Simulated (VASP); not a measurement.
```yaml
crystal:
  lattice:
    - [2.93729, 0.00000, 0.00000]
    - [0.00000, 2.79370, 0.00000]
    - [0.00000, 0.00000, 2.82965]
  atoms:
    - { symbol: Al, position: [0.50000, 0.50000, 0.50000] }
    - { symbol: Co, position: [0.03266, 0.00000, 0.00000] }
```

The base run (VASP): PBE GGA, plane waves, VASP's PBE PAW potentials (set 64). Numerical set-up: 400 eV cut-off, 11×12×12 Γ-centred mesh, first-order Methfessel-Paxton smearing of 0.10 eV, potentials Al Co, LMAXMIX = 4. All runs are without spin polarisation; a magnetic state, which a U on Co can favour, was not tried.

The base run took about 20 core-seconds. The timings are rough (shared machines, no repeats); factors under 2 mean little.

Pressures at a finite cut-off, here 400 eV, hold a Pulay part, which wasn't tested here.

| setting | cost over the base run | electronic steps | pressure (GPa) |
|---|---|---|---|
| base run | reference | 13 | 0.46 |
| LDAU = .TRUE., LDAUJ = 0 0, LDAUL = -1 2, LDAUTYPE = 2, LDAUU = 0 1.0 | within a factor of 2 | 13 | -1.03 |
| LDAU = .TRUE., LDAUJ = 0 0, LDAUL = -1 2, LDAUTYPE = 2, LDAUU = 0 2.0 | within a factor of 2 | 13 | -2.48 |
| LDAU = .TRUE., LDAUJ = 0 0, LDAUL = -1 2, LDAUTYPE = 2, LDAUU = 0 3.0 | within a factor of 2 | 13 | -3.94 |
| LDAU = .TRUE., LDAUJ = 0 0, LDAUL = -1 2, LDAUTYPE = 2, LDAUU = 0 4.0 | within a factor of 2 | 15 | -5.44 |
| LDAU = .TRUE., LDAUJ = 0 0, LDAUL = -1 2, LDAUTYPE = 2, LDAUU = 0 5.0 | within a factor of 2 | 16 | -6.81 |
| LDAU = .TRUE., LDAUJ = 0 0, LDAUL = -1 2, LDAUTYPE = 2, LDAUU = 0 5.0, LMAXMIX = 2 | within a factor of 2 | 17 | -6.53 |
| LDAU = .TRUE., LDAUJ = 0 0, LDAUL = -1 2, LDAUTYPE = 2, LDAUU = 0 6.0 | within a factor of 2 | 17 | -8.06 |
| LDAU = .TRUE., LDAUJ = 0 0, LDAUL = -1 2, LDAUTYPE = 2, LDAUU = 0 8.0 | about 3 times | 44 | -9.96 |

LMAXMIX only sets which on-site terms the density mixer handles, so it should not change a fully converged pressure. The difference between the two rows at U = 5 eV points to incomplete convergence or another electronic solution, not to a physical effect.

Left out are runs that failed, have no time on record or changed the cell.

The compound is CoAl in the CsCl type structure. The cell was not relaxed at this level, it is distorted from the ideal structure.
